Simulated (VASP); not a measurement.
Level of theory: SCAN meta-GGA, VASP's PBE PAW potentials (set 64) (plane waves; VASP).

VASP input:

### KPOINTS
```
Automatic mesh
0
Gamma
9 9 9
0 0 0
```

File POSCAR:
```
HgSe
1.0
  0.0000000000   3.0757046171   3.0757046171
  3.0757046171   0.0000000000   3.0757046171
  3.0757046171   3.0757046171   0.0000000000
Hg Se
1 1
direct
  0.0000000000   0.0000000000   0.0000000000
  0.2500000000   0.2500000000   0.2500000000
```

**INCAR**
```
SYSTEM = HgSe
PREC = Accurate
ENCUT = 520
EDIFF = 1E-6
NELM = 100
ALGO = Normal
LREAL = .FALSE.
LASPH = .TRUE.
ISMEAR = 1
SIGMA = 0.1
METAGGA = SCAN
LMIXTAU = .TRUE.
LMAXMIX = 6
LWAVE = .FALSE.
LCHARG = .FALSE.
IBRION = 2
ISIF = 3
NSW = 60
EDIFFG = -0.01
```

POTCAR, in this order: Hg Se (PBE.64 set). Program: vasp_std.

The run wrote:

File OSZICAR:
```
       N       E                     dE             d eps       ncg     rms          rms(c)
DAV:   1     0.293526024832E+02    0.29353E+02   -0.86618E+03   910   0.125E+03
DAV:   2    -0.890521076325E+02   -0.11840E+03   -0.11200E+03  1005   0.286E+02
DAV:   3    -0.943535450527E+02   -0.53014E+01   -0.52739E+01  1085   0.625E+01
DAV:   4    -0.943827706683E+02   -0.29226E-01   -0.29218E-01   955   0.473E+00
DAV:   5    -0.943829174209E+02   -0.14675E-03   -0.14675E-03  1095   0.323E-01    0.732E+00
DAV:   6    -0.885678842918E+02    0.58150E+01   -0.48800E+00   935   0.380E+01    0.832E+00
DAV:   7    -0.885019587152E+02    0.65926E-01   -0.52356E-01   910   0.101E+01    0.456E+00
DAV:   8    -0.884281587735E+02    0.73800E-01   -0.19154E-01   910   0.466E+00    0.155E+00
DAV:   9    -0.885476773470E+02   -0.11952E+00   -0.16035E-01   910   0.487E+00    0.270E-01
DAV:  10    -0.885757658976E+02   -0.28089E-01   -0.42895E-02   910   0.244E+00    0.233E-01
DAV:  11    -0.885551991063E+02    0.20567E-01   -0.41945E-02   935   0.283E+00    0.397E-01
DAV:  12    -0.885577176026E+02   -0.25185E-02   -0.13443E-03   965   0.503E-01    0.343E-01
DAV:  13    -0.885545416058E+02    0.31760E-02   -0.27498E-03   925   0.732E-01    0.409E-01
DAV:  14    -0.885644248786E+02   -0.98833E-02   -0.37915E-03   920   0.942E-01    0.348E-01
DAV:  15    -0.885798313275E+02   -0.15406E-01   -0.32941E-02   925   0.235E+00    0.619E-02
DAV:  16    -0.885794741293E+02    0.35720E-03   -0.87431E-04   970   0.322E-01    0.829E-02
DAV:  17    -0.885796381040E+02   -0.16397E-03   -0.16401E-04   955   0.201E-01    0.972E-02
DAV:  18    -0.885800315890E+02   -0.39348E-03   -0.63111E-04   930   0.307E-01    0.451E-02
DAV:  19    -0.885799222690E+02    0.10932E-03   -0.24062E-04   920   0.239E-01    0.360E-02
DAV:  20    -0.885799252720E+02   -0.30030E-05   -0.19387E-05  1005   0.574E-02    0.185E-02
DAV:  21    -0.885799311556E+02   -0.58836E-05   -0.10954E-05   920   0.410E-02    0.127E-02
DAV:  22    -0.885799336458E+02   -0.24902E-05   -0.42935E-06   940   0.274E-02    0.708E-03
DAV:  23    -0.885799387195E+02   -0.50736E-05   -0.23906E-06   920   0.190E-02    0.453E-03
DAV:  24    -0.885799401243E+02   -0.14048E-05   -0.61031E-07   645   0.948E-03    0.183E-03
DAV:  25    -0.885799411823E+02   -0.10581E-05   -0.68609E-07   635   0.108E-02    0.834E-04
DAV:  26    -0.885799411100E+02    0.72351E-07   -0.40380E-08   460   0.289E-03
   1 F= -.88579941E+02 E0= -.88580032E+02  d E =-.885799E+02
```

### OUTCAR
```
------------------------ aborting loop because EDIFF is reached ----------------------------------------
  FORCE on cell =-STRESS in cart. coord.  units (eV):
  Direction    XX          YY          ZZ          XY          YZ          ZX
  --------------------------------------------------------------------------------------
  Total        0.0042520      0.0042520      0.0042520      0.0000000      0.0000000      0.0000000
  in kB        0.1170690      0.1170690      0.1170690      0.0000000      0.0000000      0.0000000
  external PRESSURE =       0.1170690 kB  Pullay stress =       0.0000000 kB
  volume of cell :       58.19
      direct lattice vectors                 reciprocal lattice vectors
     0.000000000  3.075704617  3.075704617    -0.162564375  0.162564375  0.162564375
     3.075704617  0.000000000  3.075704617     0.162564375 -0.162564375  0.162564375
     3.075704617  3.075704617  0.000000000     0.162564375  0.162564375 -0.162564375
 POSITION                                       TOTAL-FORCE (eV/Angst)
 -----------------------------------------------------------------------------------
      0.00000      0.00000      0.00000         0.000000      0.000000     -0.000000
      1.53785      1.53785      1.53785        -0.000000     -0.000000      0.000000
 -----------------------------------------------------------------------------------
    total drift:                                0.000002      0.000002      0.000002
  FREE ENERGIE OF THE ION-ELECTRON SYSTEM (eV)
  ---------------------------------------------------
  free  energy   TOTEN  =       -88.5799411100 eV

  energy  without entropy=      -88.5802129584  energy(sigma->0) =      -88.58003173

 reached required accuracy - stopping structural energy minimisation
```
(Selected blocks of OUTCAR.)

The compound is HgSe in the zinc blende structure. It was relaxed first. The start is the result of an earlier pass.
